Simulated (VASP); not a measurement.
# LaRu2 (P4/mmm) in VASP: further runs

Runs on LaRu2. Level: PBE. Tasks: single point.

Program: VASP 6.6.1. These are calculated values, not measurements. Logs are shortened: lines on timing, memory, paths and dates and some standing lists are left out, and cuts for length are marked.

## (1) The cell of the first run

The structure is tetragonal, space group P4/mmm (No. 123). The conventional cell has a = 2.991 Å, b = 2.991 Å, c = 5.714 Å, α = 90.00°, β = 90.00°, γ = 90.00°. Within 3.5 Å of La (site symmetry 4/mmm) lie 8 Ru at 2.62 Å and 4 La at 2.99 Å. Ru (site symmetry 4mm) has 4 La at 2.62 Å and 6 Ru at 2.63 to 3.09 Å within 3.5 Å.

The cell was generated, and may not be a known phase.

## (2) Single point, PBE

INCAR

```
SYSTEM = LaRu2
PREC = Accurate
ENCUT = 500
EDIFF = 1E-6
ISMEAR = 0
SIGMA = 0.1
LREAL = .False.
LASPH = .True.
NELM = 200
ALGO = Normal
ISIF = 2
LWAVE = .False.
LCHARG = .False.
GGA = PE
NBANDS = 26
GGA_COMPAT = .False.
LMAXMIX = 6
```

KPOINTS

```
regular mesh
0
Gamma
  6 6 4
  0 0 0
```

POSCAR

```
LaRu2
1.0
    2.9906920200      0.0000000000      0.0000000000
    0.0000000000      2.9906920200      0.0000000000
    0.0000000000      0.0000000000      5.7139597300
La Ru
1 2
Direct
    0.0000000000      0.0000000000      0.0000000000
    0.5000000000      0.5000000000      0.2700000100
    0.5000000000      0.5000000000      0.7299999900
```

Potentials or basis: VASP PAW PBE potentials, release 64 (La, Ru_pv).

Run with:

```console
$ cat potpaw_PBE.64/La/POTCAR potpaw_PBE.64/Ru_pv/POTCAR > POTCAR
$ mpirun -np 1 vasp_std > vasp.out
```

OUTCAR:

```text
SYSTEM = LaRu2
   PREC = Accurate
   ENCUT = 500
   EDIFF = 1E-6
   ISMEAR = 0
   LREAL = .False.
   LASPH = .True.
   NELM = 200
   ISIF = 2
   GGA = PE

 ion  position               nearest neighbor table
   1  0.000  0.000  0.000-   2 2.62   3 2.62   2 2.62   3 2.62   2 2.62   3 2.62   2 2.62   3 2.62

   2  0.500  0.500  0.270-   1 2.62   1 2.62   1 2.62   1 2.62   3 2.63   3 3.09
   3  0.500  0.500  0.730-   1 2.62   1 2.62   1 2.62   1 2.62   2 2.63   2 3.09

  LATTYP: Found a simple tetragonal cell.
 ALAT       =     2.9906920200
 C/A-ratio  =     1.9105811270

  Lattice vectors:

 A1 = (   2.9906920200,   0.0000000000,   0.0000000000)
 A2 = (   0.0000000000,   2.9906920200,   0.0000000000)
 A3 = (   0.0000000000,   0.0000000000,   5.7139597300)

Analysis of symmetry for initial positions (statically):
=====================================================================
 Subroutine PRICEL returns:
 Original cell was already a primitive cell.

 Routine SETGRP: Setting up the symmetry group for a
 simple tetragonal supercell.

 Subroutine GETGRP returns: Found 16 space group operations
 (whereof 16 operations were pure point group operations)
 out of a pool of 16 trial point group operations.

The static configuration has the point symmetry D_4h.

Analysis of symmetry for dynamics (positions and initial velocities):
=====================================================================
 Subroutine PRICEL returns:
 Original cell was already a primitive cell.

 Routine SETGRP: Setting up the symmetry group for a
 simple tetragonal supercell.

 Subroutine GETGRP returns: Found 16 space group operations
 (whereof 16 operations were pure point group operations)
 out of a pool of 16 trial point group operations.

The dynamic configuration has the point symmetry D_4h.

 Subroutine INISYM returns: Found 16 space group operations
 (whereof 16 operations are pure point group operations),
 and found     1 'primitive' translations

----------------------------------------------------------------------------------------

                                     Primitive cell

  volume of cell :      51.1070

  direct lattice vectors                    reciprocal lattice vectors
     2.990692020  0.000000000  0.000000000     0.334370772  0.000000000  0.000000000
     0.000000000  2.990692020  0.000000000     0.000000000  0.334370772  0.000000000
     0.000000000  0.000000000  5.713959730     0.000000000  0.000000000  0.175009984

  length of vectors
     2.990692020  2.990692020  5.713959730     0.334370772  0.334370772  0.175009984

  position of ions in fractional coordinates (direct lattice)
     0.000000000  0.000000000  0.000000000
     0.500000000  0.500000000  0.270000010
     0.500000000  0.500000000  0.729999990

  ion indices of the primitive-cell ions
   primitive index   ion index
                 1           1
                 2           2
                 3           3

----------------------------------------------------------------------------------------

 KPOINTS: regular mesh

Automatic generation of k-mesh.
 Grid dimensions read from file:
 generate k-points for:    6    6    4

 Generating k-lattice:

  Cartesian coordinates                     Fractional coordinates (reciprocal lattice)
     0.055728462  0.000000000  0.000000000     0.166666667  0.000000000  0.000000000
     0.000000000  0.055728462  0.000000000     0.000000000  0.166666667  0.000000000
     0.000000000  0.000000000  0.043752496     0.000000000  0.000000000  0.250000000

  Length of vectors
     0.055728462  0.055728462  0.043752496

  Shift w.r.t. Gamma in fractional coordinates (k-lattice)
     0.000000000  0.000000000  0.000000000

 Subroutine IBZKPT returns following result:
 ===========================================

 Found     30 irreducible k-points:

 Following reciprocal coordinates:
            Coordinates               Weight
  0.000000  0.000000  0.000000      1.000000
  0.166667  0.000000  0.000000      4.000000
  0.333333  0.000000  0.000000      4.000000
  0.500000  0.000000  0.000000      2.000000
  0.166667  0.166667  0.000000      4.000000
  0.333333  0.166667  0.000000      8.000000
[... 16 lines left out ...]
  0.333333  0.000000  0.500000      4.000000
  0.500000  0.000000  0.500000      2.000000
 [... further k-points ...]
   k-points           NKPTS =     30   k-points in BZ     NKDIM =     30   number of bands    NBANDS=     26
   number of dos      NEDOS =    301   number of ions     NIONS =      3
   total plane-waves  NPLWV =  24192
   dimension x,y,z NGX =    24 NGY =   24 NGZ =   42
   dimension x,y,z NGXF=    48 NGYF=   48 NGZF=   84
   ions per type =               1   2
   NGX,Y,Z   is equivalent  to a cutoff of  13.34, 13.34, 12.22 a.u.
   NGXF,Y,Z  is equivalent  to a cutoff of  26.68, 26.68, 24.44 a.u.
 SYSTEM =  LaRu2
   PREC   = accura    normal or accurate (medium, high low for compatibility)
   ISTART =      0    job   : 0-new  1-cont  2-samecut
   ICHARG =      2    charge: 1-file 2-atom 10-const
   ISPIN  =      1    spin polarized calculation?
   LNONCOLLINEAR =      F non collinear calculations
   LSORBIT =      F    spin-orbit coupling
   LASPH  =      T    aspherical Exc in radial PAW
   ENCUT  =  500.0 eV  36.75 Ry    6.06 a.u.   5.45  5.45 10.42*2*pi/ulx,y,z
   NELM   =    200;   NELMIN=  2; NELMDL= -5     # of ELM steps
   EDIFF  = 0.1E-05   stopping-criterion for ELM
   LREAL  =      F    real-space projection
   EDIFFG = 0.1E-04   stopping-criterion for IOM
   NSW    =      0    number of steps for IOM
   IBRION =     -1    ionic relax: 0-MD 1-quasi-New 2-CG
   NFREE  =      0    steps in history (QN), initial steepest desc. (CG)
   ISIF   =      2    stress and relaxation
   ISYM   =      2    0-nonsym 1-usesym 2-fastsym
   POTIM  = 0.5000    time-step for ionic-motion
   TEBEG  =    0.0;   TEEND  =   0.0 temperature during run
   PSTRESS=    0.0 pullay stress
   NELECT =      39.0000    total number of electrons
   NUPDOWN=      -1.0000    fix difference up-down
   EMIN   =  10.00;   EMAX   =-10.00  energy-range for DOS
   EFERMI =   0.00;   METHOD = LEGACY
   ISMEAR =     0;   SIGMA  =   0.10  broadening in eV -4-tet -1-fermi 0-gaus
   EFERMI_NEDOS =   21; number of points for ismear=-14 and -15
   IALGO  =     38    algorithm
   IMIX   =      4    mixing-type and parameters
     AMIX     =   0.40;   BMIX     =  1.00
     AMIX_MAG =   1.60;   BMIX_MAG =  1.00
  volume/ion in A,a.u.               =      17.04       114.96
  Fermi-wavevector in a.u.,A,eV,Ry     =   1.496016  2.827060 30.450699  2.238063
  Thomas-Fermi vector in A             =   2.608086
   LORBIT       =      0    0 simple, 1 ext, 2 COOP (PROOUT), +10 PAW based schemes
   GGA     = PE    functional components
   LHFCALC =     F    Hartree Fock is set to
   AEXX    =    0.0000 exact exchange contribution
   IVDW    =     0    specifies the selected vdW correction
   LEPSILON=     F    determine dielectric tensor
   LRPA    =     F    only Hartree local field effects (RPA)
 non-spin polarized calculation
 Gauss-broadening in eV      SIGMA  =   0.10
  energy-cutoff  :      500.00
  volume of cell :       51.11
 maximum number of plane-waves:      1332
 NGX is ok and might be reduce to    24
   NGX = 11   NGY = 11   NGZ = 21

 number of electron      38.9999993 magnetization

 Free energy of the ion-electron system (eV)
  ---------------------------------------------------
  ext. energy  EPLUGINS =         0.00000000
  ---------------------------------------------------
  free energy    TOTEN  =       -18.67541465 eV

  energy without entropy =      -18.66301789  energy(sigma->0) =      -18.66921627

 E-fermi :  11.9701     XC(G=0): -12.6397

 val. band max:       11.9458910137   @ k =   0.5000   0.3333   0.0000
 cond. band min:      11.9938310597   @ k =   0.0000   0.0000   0.2500
 fundamental gap:      0.0479400459
 Fermi energy:        11.9701422116

 k-point     1 :       0.0000    0.0000    0.0000
  band No.  band energies     occupation
      1     -30.4265      2.00000
      2     -30.0109      2.00000
      3     -30.0109      2.00000
      4     -29.9662      2.00000
      5     -29.9662      2.00000
      6     -29.9624      2.00000
[... 18 lines left out ...]
     25      16.1931      0.00000
     26      16.1935      0.00000

 k-point     2 :       0.1667    0.0000    0.0000
  band No.  band energies     occupation
      1     -30.4124      2.00000
      2     -30.0744      2.00000
      3     -30.0228      2.00000
      4     -30.0049      2.00000
      5     -29.9615      2.00000
      6     -29.9552      2.00000
[... 18 lines left out ...]
     25      16.0103      0.00000
     26      16.3914      0.00000

 k-point     3 :       0.3333    0.0000    0.0000
  band No.  band energies     occupation
      1     -30.3828      2.00000
      2     -30.2008      2.00000
      3     -30.1319      2.00000
      4     -29.9930      2.00000
      5     -29.9522      2.00000
      6     -29.9436      2.00000
[... 18 lines left out ...]
     25      16.0347      0.00000
     26      16.4118      0.00000

 k-point     4 :       0.5000    0.0000    0.0000
  band No.  band energies     occupation
      1     -30.3652      2.00000
      2     -30.2656      2.00000
      3     -30.1857      2.00000
      4     -29.9870      2.00000
      5     -29.9475      2.00000
      6     -29.9378      2.00000
[... 18 lines left out ...]
     25      15.7282      0.00000
     26      15.8968      0.00000
[... 496 lines left out ...]
      1     -30.2837      2.00000
      2     -30.1008      2.00000
      3     -30.0541      2.00000
      4     -30.0333      2.00000
      5     -29.9926      2.00000
      6     -29.9740      2.00000
[... 18 lines left out ...]
     25      16.2172      0.00000
     26      16.4558      0.00000

 k-point    23 :       0.3333    0.0000    0.5000
  band No.  band energies     occupation
      1     -30.2697      2.00000
      2     -30.1730      2.00000
      3     -30.1665      2.00000
      4     -30.0555      2.00000
      5     -29.9830      2.00000
      6     -29.9623      2.00000
[... 18 lines left out ...]
     25      16.1301      0.00000
     26      16.3623      0.00000

 k-point    24 :       0.5000    0.0000    0.5000
  band No.  band energies     occupation
      1     -30.2623      2.00000
      2     -30.2294      2.00000
      3     -30.2224      2.00000
      4     -30.0454      2.00000
      5     -29.9782      2.00000
      6     -29.9565      2.00000
[... 18 lines left out ...]
     25      15.1397      0.00000
     26      16.7992      0.00000

 [... further k-points ...]
[... 5 lines left out ...]
  --------------------------------------------------------------------------------------
  -------------------------------------------------------------------------------------
  Total       13.6172701     13.6172701      3.9456860      0.0000000     -0.0000000      0.0000000
  in kB      426.8940247    426.8940247    123.6951131      0.0000000     -0.0000000      0.0000000
  external PRESSURE =     325.8277208 kB  Pullay stress =       0.0000000 kB

 VOLUME and BASIS-vectors are now :
 -----------------------------------------------------------------------------
  energy-cutoff  :      500.00
  volume of cell :       51.11
      direct lattice vectors                 reciprocal lattice vectors
     2.990692020  0.000000000  0.000000000     0.334370772  0.000000000  0.000000000
     0.000000000  2.990692020  0.000000000     0.000000000  0.334370772  0.000000000
     0.000000000  0.000000000  5.713959730     0.000000000  0.000000000  0.175009984

 POSITION                                       TOTAL-FORCE (eV/Angst)
 -----------------------------------------------------------------------------------
      0.00000      0.00000      0.00000         0.000000      0.000000      0.000000
      1.49535      1.49535      1.54277         0.000000     -0.000000      1.980952
      1.49535      1.49535      4.17119        -0.000000      0.000000     -1.980952
 -----------------------------------------------------------------------------------
    total drift:                                0.000000     -0.000000      0.000000

  FREE ENERGIE OF THE ION-ELECTRON SYSTEM (eV)
  ---------------------------------------------------
  free  energy   TOTEN  =       -18.6754146489 eV

  energy  without entropy=      -18.6630178884  energy(sigma->0) =      -18.66921627
```

Run time: 1.9 min. Hardware: 1 thread of Intel Xeon 8481C, shared host; peak memory 0.19 GiB.

What came out:

```yaml
Free_energy: -18.6754 eV
Pressure: 32.6 GPa
Largest_force: 1.981 eV/Å
Band_gap_on_the_k_mesh: zero (an odd number of electrons rules out a gap without spin polarisation)
```

Forces on the atoms (eV/Å):
```
La   0.000  0.000  0.000
Ru   0.000  0.000  1.981
Ru   0.000  0.000 -1.981
```

Stress tensor (GPa, compression positive):
```
42.69  0.00  0.00
 0.00 42.69  0.00
 0.00  0.00 12.37
```

Levels at points of the mesh, in eV from the Fermi level:
```
           k point  band 16  band 17  band 18  band 19  band 20  band 21  band 22  band 23
(0.00, 0.00, 0.00)    -0.94    -0.94    -0.61    -0.61    -0.50    -0.37     1.10     1.55
(0.50, 0.00, 0.00)    -1.90    -0.77    -0.73    -0.42     0.06     1.38     2.28     2.38
(0.50, 0.50, 0.00)    -1.72    -0.58     0.92     1.12     1.28     1.58     3.27     3.39
(0.00, 0.00, 0.50)    -1.52    -1.50    -1.50    -0.48    -0.39     0.05     0.05     1.88
(0.50, 0.00, 0.50)    -2.13    -1.75    -1.29    -0.50     0.23     2.07     2.09     2.64
(0.50, 0.50, 0.50)    -1.28     0.39     0.39     0.88     0.88     1.18     1.22     2.60
```

Caveat: the stress differs along the axes, from 12 to 43 GPa; spin-orbit coupling is left out, which moves the levels of the heavy elements; forces of over 1 eV/Å act on the atoms, so gaps and moduli don't describe the material at rest.

## (3) Single point, PBE, collinear spin, ferromagnetic start

This run uses another cell than the first one, of 25.06 Å³/atom.

INCAR

```
SYSTEM = LaRu2
  ALGO = Normal
  EDIFF = 1E-6
  ENCUT = 500
  GGA = PE
  GGA_COMPAT = .False.
  ISIF = 2
  ISMEAR = 0
  ISPIN = 2
  LASPH = .True.
  LCHARG = .False.
  LMAXMIX = 6
  LORBIT = 11
  LREAL = .False.
  LWAVE = .False.
  MAGMOM = 0 1 1
  NBANDS = 30
  NELM = 200
  PREC = Accurate
  SIGMA = 0.1
```

KPOINTS

```
k-points
0
Gamma
  4 4 4
  0 0 0
```

POSCAR

```
LaRu2
1.0
    4.0135143375      0.0000000000      0.0000000000
    0.0000000000      4.0135143375      0.0000000000
    0.0000000000      0.0000000000      4.6673774397
La Ru
1 2
Direct
    0.0000000000      0.0000000000      0.0000000000
    0.5000000000      0.5000000000      0.2505061121
    0.5000000000      0.5000000000      0.7494938879
```

Potentials or basis: VASP PAW PBE potentials, release 64 (La, Ru_pv).

Run with:

```console
$ cat potpaw_PBE.64/La/POTCAR potpaw_PBE.64/Ru_pv/POTCAR > POTCAR
$ mpirun -np 1 vasp_std > vasp.out
```

It took 4.5 min on 1 thread of Intel Xeon 8481C, shared host; peak memory 0.25 GiB.

The run converged. Its results:

| Property | Result |
| --- | --- |
| Free energy | -21.0873 eV |
| Pressure | 0.7 GPa |
| Largest force | 0.201 eV/Å |
| Net moment | 0.17 μB per cell |
| Site moments | La +0.00; Ru +0.07 μB |
| Valence electrons inside the program's atomic spheres | La 8.63; Ru 12.72 |

Forces on the atoms (eV/Å):
```
La   0.000  0.000  0.000
Ru   0.000  0.000 -0.201
Ru   0.000  0.000  0.201
```

Stress tensor (GPa, compression positive):
```
0.93 0.00 0.00
0.00 0.93 0.00
0.00 0.00 0.34
```

Levels at points of the mesh, in eV from the Fermi level:
Spin up:
| k point | band 16 | band 17 | band 18 | band 19 | band 20 | band 21 | band 22 | band 23 |
| --- | --- | --- | --- | --- | --- | --- | --- | --- |
| (0.00, 0.00, 0.00) | -2.14 | -0.84 | -0.47 | 0.12 | 0.13 | 1.61 | 1.61 | 2.95 |
| (0.50, 0.00, 0.00) | -1.23 | -1.11 | -1.00 | -0.36 | 0.38 | 1.55 | 1.60 | 2.44 |
| (0.50, 0.50, 0.00) | -0.91 | -0.31 | 0.16 | 0.89 | 1.26 | 1.26 | 1.90 | 1.90 |
| (0.00, 0.00, 0.50) | -1.74 | -1.73 | -1.71 | -1.50 | -1.50 | -1.41 | -1.03 | 2.78 |
| (0.50, 0.00, 0.50) | -1.69 | -1.45 | -1.38 | -1.17 | -0.62 | 0.01 | 1.00 | 1.93 |
| (0.50, 0.50, 0.50) | -1.55 | -1.28 | -1.26 | -1.12 | -0.46 | -0.35 | 0.63 | 0.63 |
Spin down:
```csv
k point,band 15,band 16,band 17,band 18,band 19,band 20,band 21,band 22,band 23,band 24
"(0.00, 0.00, 0.00)",-3.30,-2.11,-0.76,-0.44,0.12,0.17,1.66,1.66,2.96,2.96
"(0.50, 0.00, 0.00)",-1.35,-1.20,-1.11,-0.97,-0.31,0.45,1.60,1.65,2.44,2.51
"(0.50, 0.50, 0.00)",-1.79,-0.82,-0.27,0.25,0.93,1.29,1.29,1.91,1.91,2.20
"(0.00, 0.00, 0.50)",-1.70,-1.70,-1.70,-1.64,-1.46,-1.46,-1.38,-0.99,2.79,2.79
"(0.50, 0.00, 0.50)",-1.69,-1.65,-1.40,-1.34,-1.10,-0.59,0.08,1.03,1.94,2.41
"(0.50, 0.50, 0.50)",-1.71,-1.51,-1.24,-1.22,-1.08,-0.37,-0.26,0.64,0.64,1.28
```

Caveat: the k points lie up to 0.39 Å⁻¹ apart; a moment this small can come from the mesh or the smearing; spin-orbit coupling is left out, which moves the levels of the heavy elements.

The gap in the log of VASP goes by the Fermi energy; the results here count the filled bands.